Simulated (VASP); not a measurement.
# SOF₂: screened Coulomb integrals of an active space by constrained RPA: how much room the molecule needs

SOF₂, molecule in box, 4 atoms in the cell. PBE, constrained RPA for the effective Coulomb interaction; PAW potentials O_GW, S_GW, F_GW (PBE set).

| Room added around the molecule (Å) | Empty bands asked for | Screened Coulomb integral, mean over all pairs of target states (eV) | Bare Coulomb integral, mean over all pairs (eV) | Screened exchange between different states, mean (eV) | Bare exchange between different states, mean (eV) |
|---|---|---|---|---|---|
| 5 | 96 | 8.57 | 11.02 | 0.56 | 0.92 |
| 7 | 208 | ? | ? | ? | ? |
| 9 | 384 | 8.68 | 10.69 | 0.56 | 0.93 |
| 11 | 639 | 8.66 | 10.65 | 0.56 | 0.93 |

What would be expected in the open row?

Answer: Screened Coulomb integral, mean over all pairs of target states (eV): 8.68, Bare Coulomb integral, mean over all pairs (eV): 10.79, Screened exchange between different states, mean (eV): 0.56, Bare exchange between different states, mean (eV): 0.93.

## Input of the first row

INCAR.step1:
```
SYSTEM = SOF2
ALGO     = Normal         ! electronic algorithm
EDIFF    = 1E-7           ! SCF threshold, eV
ENCUT    = 490            ! plane-wave cutoff, eV
GGA      = PE             ! functional
ISMEAR   = -1             ! smearing method
LASPH    = .True.         ! aspherical terms in the spheres
LCHARG   = .False.        ! write CHGCAR
LWAVE    = .True.         ! write WAVECAR
NELM     = 150            ! most SCF steps
PREC     = Accurate       ! precision mode
SIGMA    = 0.02           ! smearing width, eV
```

INCAR.step2, as INCAR.step1 but for:
```
- NELM = 150
+ LOPTICS = .True.
+ NBANDS = 109
+ NELM = 40
+ NELMIN = 12
```

INCAR.step3:
```
SYSTEM = SOF2
ALGO     = CRPA           ! electronic algorithm
ENCUT    = 490            ! plane-wave cutoff, eV
ENCUTGW  = 80             ! cutoff of the response function
GGA      = PE             ! functional
ISMEAR   = -1             ! smearing method
LASPH    = .True.         ! aspherical terms in the spheres
LCHARG   = .False.        ! write CHGCAR
LOCALIZED_BASIS= BLOCH        
LWAVE    = .False.        ! write WAVECAR
NBANDS   = 112            ! bands
NCRPA_BANDS= 13 14        
NTARGET_STATES= 13 14        
PREC     = Accurate       ! precision mode
PRECFOCK = Fast         
SIGMA    = 0.02           ! smearing width, eV
```

KPOINTS:
```
k-points
0
Gamma
  1 1 1
```

POSCAR:
```
SOF2
1.0
    7.0600000000      0.0000000000      0.0000000000
    0.0000000000      6.2500000000      0.0000000000
    0.0000000000      0.0000000000      7.2800000000
O S F
1 1 2
Direct
    0.6456657200      0.4818880000      0.3433447800
    0.4921671400      0.4030400000      0.4494024800
    0.3543342800      0.5999040100      0.4832074200
    0.5622238100      0.4000959900      0.6566552200
```

Commands (each step's output is kept before the next begins):
```
cat potpaw_PBE.64/O_GW/POTCAR potpaw_PBE.64/S_GW/POTCAR potpaw_PBE.64/F_GW/POTCAR > POTCAR
cp INCAR.step1 INCAR
mpirun -np 8 vasp_std > vasp.out
cp INCAR.step2 INCAR
mpirun -np 8 vasp_std > vasp.out
cp INCAR.step3 INCAR
mpirun -np 8 vasp_std > vasp.out
```

VASP 6.6.1 took 14 s on 8 cores (Intel Xeon Platinum 8488C (Sapphire Rapids)), a shared host.
